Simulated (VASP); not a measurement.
# LiBeBO3 (P1) in VASP: single point with r2SCAN

Aim: the single point of LiBeBO3 with r2SCAN.

All numbers are computed with VASP 6.6.1; they aren't measurements. Logs are shortened: lines on timing, memory, paths and dates and some standing lists are left out, and cuts for length are marked.

### 1 The cell of the first run

The typed cell holds 12 atoms: a = 4.552 Å, b = 4.784 Å, c = 5.985 Å, α = 67.50°, β = 72.16°, γ = 59.48°.

### 2 Single point, r2SCAN

Input file POSCAR:

```
LiBeBO3
1.0
    4.5502180000      0.1090770000     -0.0124870000
    2.3298540000      4.1782010000      0.0230510000
    1.8111370000      1.5823730000      5.4805890000
Li Be B O
2 2 2 6
Direct
    0.7378910000      0.1307440000      0.1602010000
    0.2478570000      0.8703850000      0.8331240000
    0.3684540000      0.7507850000      0.3145720000
    0.6279740000      0.2215730000      0.6860580000
    0.0745320000      0.4241300000      0.2574740000
    0.9419790000      0.5663720000      0.7342580000
    0.1108160000      0.6803830000      0.2176080000
    0.8844510000      0.2956130000      0.7960380000
    0.3509410000      0.0943530000      0.2385810000
    0.6838210000      0.8797170000      0.7375210000
    0.2647340000      0.5697520000      0.6833380000
    0.7506340000      0.4249470000      0.3465390000
```

Input file INCAR.step1:

```
SYSTEM = LiBeBO3
  PREC = Accurate
  ENCUT = 520
  ISMEAR = -1
  SIGMA = 0.1
  LREAL = .False.
  LASPH = .True.
  NELM = 100
  NBANDS = 38
  GGA = PE
  ALGO = Normal
  EDIFF = 1E-4
  LWAVE = .True.
  LCHARG = .False.
```

Input file INCAR.step2:

```
SYSTEM = LiBeBO3
  PREC = Accurate
  ENCUT = 520
  EDIFF = 1E-6
  ISMEAR = -1
  SIGMA = 0.1
  LREAL = .False.
  LASPH = .True.
  NELM = 100
  ALGO = Normal
  ISIF = 2
  LWAVE = .False.
  LCHARG = .False.
  METAGGA = R2SCAN
  LMIXTAU = .True.
  NBANDS = 38
  ISTART = 1
```

Input file KPOINTS:

```
Automatic mesh
0
Gamma
  5 5 4
  0 0.5 0
```

Potentials or basis: VASP PAW PBE potentials, release 64 (Li_sv, Be, B, O).

Run with:

```
> cat potpaw_PBE.64/Li_sv/POTCAR potpaw_PBE.64/Be/POTCAR potpaw_PBE.64/B/POTCAR potpaw_PBE.64/O/POTCAR > POTCAR
> cp INCAR.step1 INCAR
> mpirun -np 1 vasp_std > vasp.out
> cp INCAR.step2 INCAR
> mpirun -np 1 vasp_std > vasp.out
```

OUTCAR:

```text
SYSTEM = LiBeBO3
   PREC = Accurate
   ENCUT = 520
   EDIFF = 1E-6
   ISMEAR = -1
   LREAL = .False.
   LASPH = .True.
   NELM = 100
   ISIF = 2
   METAGGA = R2SCAN
   ISTART = 1

 ion  position               nearest neighbor table
   1  0.738  0.131  0.160-   9 1.76   7 1.93   8 2.04  12 2.13
   2  0.248  0.870  0.833-   8 1.84  10 1.91  11 1.93   7 2.15
   3  0.368  0.751  0.315-   9 1.49  12 1.65   7 1.67  11 2.04
   4  0.628  0.222  0.686-  10 1.44  11 1.65   8 1.73  12 1.93
   5  0.075  0.424  0.257-   7 1.24  12 1.40   9 1.46
   6  0.942  0.566  0.734-   8 1.34  10 1.36  11 1.41
   7  0.111  0.680  0.218-   5 1.24   3 1.67   1 1.93   2 2.15
   8  0.884  0.296  0.796-   6 1.34   4 1.73   2 1.84   1 2.04
   9  0.351  0.094  0.239-   5 1.46   3 1.49   1 1.76
  10  0.684  0.880  0.738-   6 1.36   4 1.44   2 1.91
  11  0.265  0.570  0.683-   6 1.41   4 1.65   2 1.93   3 2.04
  12  0.751  0.425  0.347-   5 1.40   3 1.65   4 1.93   1 2.13

  LATTYP: Found a triclinic cell.
 ALAT       =     4.5515423281
 B/A-ratio  =     1.0510598542
 C/A-ratio  =     1.3868819637
 COS(alpha) =     0.0032886201
 COS(beta)  =     0.4305849460
 COS(gamma) =     0.5077908709

  Lattice vectors:

 A1 = (  -4.5502180000,  -0.1090770000,   0.0124870000)
 A2 = (  -2.3298540000,  -4.1782010000,  -0.0230510000)
 A3 = (  -2.7390810000,   1.4732960000,   5.4930760000)

Analysis of symmetry for initial positions (statically):
=====================================================================
 Subroutine PRICEL returns:
 Original cell was already a primitive cell.

 Routine SETGRP: Setting up the symmetry group for a
 triclinic supercell.

 Subroutine GETGRP returns: Found  1 space group operations
 (whereof  1 operations were pure point group operations)
 out of a pool of  2 trial point group operations.

The static configuration has the point symmetry C_1 .

Analysis of symmetry for dynamics (positions and initial velocities):
=====================================================================
 Subroutine PRICEL returns:
 Original cell was already a primitive cell.

 Routine SETGRP: Setting up the symmetry group for a
 triclinic supercell.

 Subroutine GETGRP returns: Found  1 space group operations
 (whereof  1 operations were pure point group operations)
 out of a pool of  2 trial point group operations.

The dynamic configuration has the point symmetry C_1 .

[... 123 lines left out ...]
   NFREE  =      0    steps in history (QN), initial steepest desc. (CG)
   ISIF   =      2    stress and relaxation
   ISYM   =      2    0-nonsym 1-usesym 2-fastsym
   POTIM  = 0.5000    time-step for ionic-motion
   TEBEG  =    0.0;   TEEND  =   0.0 temperature during run
   PSTRESS=    0.0 pullay stress
   NELECT =      52.0000    total number of electrons
   NUPDOWN=      -1.0000    fix difference up-down
   EMIN   =  10.00;   EMAX   =-10.00  energy-range for DOS
   EFERMI =   0.00;   METHOD = LEGACY
   ISMEAR =    -1;   SIGMA  =   0.10  broadening in eV -4-tet -1-fermi 0-gaus
   EFERMI_NEDOS =   21; number of points for ismear=-14 and -15
   IALGO  =     38    algorithm
   IMIX   =      4    mixing-type and parameters
     AMIX     =   0.40;   BMIX     =  1.00
     AMIX_MAG =   1.60;   BMIX_MAG =  1.00
  volume/ion in A,a.u.               =       8.56        57.75
  Fermi-wavevector in a.u.,A,eV,Ry     =   1.304869  2.465845 23.166419  1.702684
  Thomas-Fermi vector in A             =   2.435776
   LORBIT       =      0    0 simple, 1 ext, 2 COOP (PROOUT), +10 PAW based schemes
   METAGGA = R2SCAN    functional components
   LHFCALC =     F    Hartree Fock is set to
   AEXX    =    0.0000 exact exchange contribution
   IVDW    =     0    specifies the selected vdW correction
   LEPSILON=     F    determine dielectric tensor
   LRPA    =     F    only Hartree local field effects (RPA)
 non-spin polarized calculation
  energy-cutoff  :      520.00
  volume of cell :      102.69
 maximum number of plane-waves:      2785
 NGX is ok and might be reduce to    36
   NGX = 17   NGY = 17   NGZ = 23

 number of electron      52.0000010 magnetization

 Free energy of the ion-electron system (eV)
  ---------------------------------------------------
  ext. energy  EPLUGINS =         0.00000000
  ---------------------------------------------------
  free energy    TOTEN  =       -95.11433335 eV

  energy without entropy =      -95.11433335  energy(sigma->0) =      -95.11433335

 E-fermi :   3.3533     XC(G=0): -10.5631

 val. band max:        0.9631435142   @ k =   0.4000   0.5000   0.0000
 cond. band min:       7.5986632329   @ k =   0.0000   0.1000   0.0000
 fundamental gap:      6.6355197187
 Fermi energy:         3.3533059952

 k-point     1 :       0.0000    0.1000    0.0000
  band No.  band energies     occupation
      1     -42.5502      2.00000
      2     -42.4871      2.00000
      3     -19.3897      2.00000
      4     -18.7099      2.00000
      5     -17.4517      2.00000
      6     -17.2844      2.00000
[... 973 lines left out ...]
     37      15.5269      0.00000
     38      15.7880      0.00000

 [... further k-points ...]
[... 5 lines left out ...]
  --------------------------------------------------------------------------------------
  -------------------------------------------------------------------------------------
  Total        3.6726633      4.4222233     -1.3327926      1.4327655     -1.4440540     -1.5223243
  in kB       57.3013486     68.9960771    -20.7943961     22.3541845    -22.5303096    -23.7514931
  external PRESSURE =      35.1676765 kB  Pullay stress =       0.0000000 kB

 VOLUME and BASIS-vectors are now :
 -----------------------------------------------------------------------------
  energy-cutoff  :      520.00
  volume of cell :      102.69
      direct lattice vectors                 reciprocal lattice vectors
     4.550218000  0.109077000 -0.012487000     0.222637021 -0.123938668 -0.037789541
     2.329854000  4.178201000  0.023051000    -0.006013898  0.243067146 -0.068191739
     1.811137000  1.582373000  5.480589000     0.000532551 -0.001304707  0.182662851

 POSITION                                       TOTAL-FORCE (eV/Angst)
 -----------------------------------------------------------------------------------
      3.95233      0.88026      0.87180         0.823072      0.263410     -0.025786
      4.66458      4.98199      4.58298         0.166367     -0.507949     -0.044598
      3.99550      3.67489      1.73675         0.154898     -1.382231      1.022614
      4.61620      2.07987      3.75727         1.618985      3.128612     -1.186594
      1.79362      2.18765      1.41996        -3.824499     -6.449242      1.906673
      6.93562      3.63103      4.02546         1.353757      1.210871      0.018267
      2.48355      3.19920      1.20692         4.619305      4.835645     -1.420213
      6.15491      2.59123      4.35853        -0.508676     -0.960481      0.232081
      2.24879      0.81003      1.30536        -0.831515      2.430923     -0.148374
      6.49690      4.91726      4.05379        -1.783555     -0.694863      0.637302
      3.76966      3.49071      3.75492        -0.897462     -1.635404     -0.300794
      5.03324      2.40574      1.89966        -0.890676     -0.239291     -0.690577
 -----------------------------------------------------------------------------------
    total drift:                               -0.051837     -0.026056      0.012640

  FREE ENERGIE OF THE ION-ELECTRON SYSTEM (eV)
  ---------------------------------------------------
  free  energy   TOTEN  =       -95.1143333544 eV

  energy  without entropy=      -95.1143333543  energy(sigma->0) =      -95.11433335
```

OSZICAR.step1:

```text
N       E                     dE             d eps       ncg     rms          rms(c)
DAV:   1     0.331695022409E+03    0.33170E+03   -0.27127E+04  3876   0.138E+03
DAV:   2    -0.628822818837E+02   -0.39458E+03   -0.37922E+03  4684   0.345E+02
DAV:   3    -0.903877497206E+02   -0.27505E+02   -0.27370E+02  5696   0.906E+01
DAV:   4    -0.919828521222E+02   -0.15951E+01   -0.15869E+01  6304   0.167E+01
DAV:   5    -0.920667014391E+02   -0.83849E-01   -0.83843E-01  5292   0.253E+00    0.183E+01
DAV:   6    -0.834580744114E+02    0.86086E+01   -0.28270E+01  4422   0.268E+01    0.621E+00
DAV:   7    -0.833287332160E+02    0.12934E+00   -0.11276E+00  5456   0.495E+00    0.389E+00
DAV:   8    -0.832918235774E+02    0.36910E-01   -0.37896E-01  4664   0.376E+00    0.660E-01
DAV:   9    -0.832876695388E+02    0.41540E-02   -0.49051E-02  5160   0.127E+00    0.229E-01
DAV:  10    -0.832897384181E+02   -0.20689E-02   -0.65384E-03  4800   0.431E-01    0.123E-01
DAV:  11    -0.832902473218E+02   -0.50890E-03   -0.70437E-04  4784   0.193E-01    0.380E-02
DAV:  12    -0.832903540282E+02   -0.10671E-03   -0.12591E-04  3592   0.711E-02    0.169E-02
DAV:  13    -0.832903707898E+02   -0.16762E-04   -0.36654E-05  3050   0.419E-02
   1 F= -.83290371E+02 E0= -.83290371E+02  d E =-.359694E-10
```

Wall time 14 min (1 thread of Intel Xeon 8259CL, shared host); peak memory 0.36 GiB.

What came out:

- Free energy: -95.1143 eV
- Largest force: 7.737 eV/Å
- Band gap on the k mesh: 6.64 eV (least direct gap 6.85 eV)

Forces on the atoms (eV/Å):
```
Li   0.823  0.263 -0.026
Li   0.166 -0.508 -0.045
Be   0.155 -1.382  1.023
Be   1.619  3.129 -1.187
B   -3.824 -6.449  1.907
B    1.354  1.211  0.018
O    4.619  4.836 -1.420
O   -0.509 -0.960  0.232
O   -0.832  2.431 -0.148
O   -1.784 -0.695  0.637
O   -0.897 -1.635 -0.301
O   -0.891 -0.239 -0.691
```

Caveat: the cutoff is under 1.25 times the usual one of these potentials, so pressure, stress and relaxed cells hold a basis-set (Pulay) error; the PAW data sets were made with another functional, which shifts forces and pressure a little; a shifted mesh leaves out Γ, where band edges can lie. A k mesh can miss the band edges.
